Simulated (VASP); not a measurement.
A cell of ZnO (wurtzite) near equilibrium:

```yaml
crystal:
  lattice:
    - [1.61896, -2.80413, 0.00000]
    - [1.61896, 2.80413, 0.00000]
    - [0.00000, 0.00000, 5.22377]
  atoms:
    - { symbol: Zn, position: [0.66667, 0.33333, 0.50153] }
    - { symbol: Zn, position: [0.33333, 0.66667, 0.00153] }
    - { symbol: O, position: [0.66667, 0.33333, 0.88047] }
    - { symbol: O, position: [0.33333, 0.66667, 0.38047] }
```

All values below come from PBEsol GGA, VASP's PBE PAW potentials (set 64) (plane waves; VASP).

```csv
run,ΔE (meV/atom),σxx,σyy,σzz,"largest shear component, with its sign (GPa)"
as it is,0.0,-0.20,-0.20,-0.05,0.00
after one change,1.3,-0.10,-0.13,-0.02,-1.78
```
Stress is in GPa, positive when the cell is compressed. The atoms keep their fractional positions and aren't relaxed after the change, so the response to a strain can be much stiffer than that of the relaxed crystal.

**Question.** Which change was made?
A) biaxial strain of +1.0 % in the xz plane
B) biaxial strain of -3.0 % in the xz plane
C) shear strain γ_xy = +2.0 %
D) biaxial strain of -1.5 % in the xy plane

**Answer.** C, shear strain γ_xy = +2.0 %

The compound is ZnO in the wurtzite structure.
